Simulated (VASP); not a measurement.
# SiH₂SO: screened Coulomb integrals of an active space by constrained RPA, by functional

SiH₂SO, molecule in box, 5 atoms in the cell.

| Functional | Screened Coulomb integral, mean over all pairs of target states (eV) | Bare Coulomb integral, mean over all pairs (eV) | Screened exchange between different states, mean (eV) | Bare exchange between different states, mean (eV) | Time (s) |
|---|---|---|---|---|---|
| PBE | 6.81 | 8.60 | 0.59 | 1.00 | 86 |
| LDA | 6.81 | 8.60 | 0.59 | 0.99 | 70 |
| r2SCAN | 7.02 | 8.72 | 0.64 | 1.05 | 231 |
| PBE0 | 7.03 | 8.55 | 0.64 | 1.00 | 202 |

## Input of the first row

INCAR.step1:
```
ENCUT = 420 ; PREC = Accurate
ISMEAR = -1 ; SIGMA = 0.02
LASPH = True ; EDIFF = 1E-7
GGA = PE ; ALGO = Normal
NELM = 150 ; LWAVE = True
LCHARG = False
```

INCAR.step2, as INCAR.step1 but for:
```
- NELM = 150
+ NELM = 40
+ NELMIN = 12
+ NBANDS = 399
+ LOPTICS = True
```

INCAR.step3:
```
ENCUT = 420 ; PREC = Accurate
ISMEAR = -1 ; SIGMA = 0.02
LASPH = True ; GGA = PE
ALGO = CRPA ; NBANDS = 400
ENCUTGW = 80 ; PRECFOCK = Fast
LOCALIZED_BASIS = BLOCH ; LWAVE = False
LCHARG = False ; NCRPA_BANDS = 9 10
NTARGET_STATES = 9 10
```

KPOINTS:
```
k-points
0
Gamma
  1 1 1
```

POSCAR:
```
SiH2SO
1.0
   11.7200000000      0.0000000000      0.0000000000
    0.0000000000     11.4300000000      0.0000000000
    0.0000000000      0.0000000000      9.6900000000
O Si S H
1 1 1 2
Direct
    0.3840571700      0.4506430400      0.4645975200
    0.4043558000      0.5915179300      0.4900154800
    0.5856271400      0.6061548600      0.5354024800
    0.4442363500      0.3938451400      0.4706449900
    0.6159428300      0.4928477700      0.5261558300
```

Commands (each step's output is kept before the next begins):
```
cat potpaw_PBE.64/O_GW/POTCAR potpaw_PBE.64/Si_GW/POTCAR potpaw_PBE.64/S_GW/POTCAR potpaw_PBE.64/H_GW/POTCAR > POTCAR
cp INCAR.step1 INCAR
mpirun -np 8 vasp_std > vasp.out
cp INCAR.step2 INCAR
mpirun -np 8 vasp_std > vasp.out
cp INCAR.step3 INCAR
mpirun -np 8 vasp_std > vasp.out
```

Changes of the last row against the first:
```
(all steps)
+ LHFCALC = True
+ AEXX = 0.25
```

VASP 6.6.1 took 86 s on 8 cores (Intel Xeon Platinum 8488C (Sapphire Rapids)), a shared host.
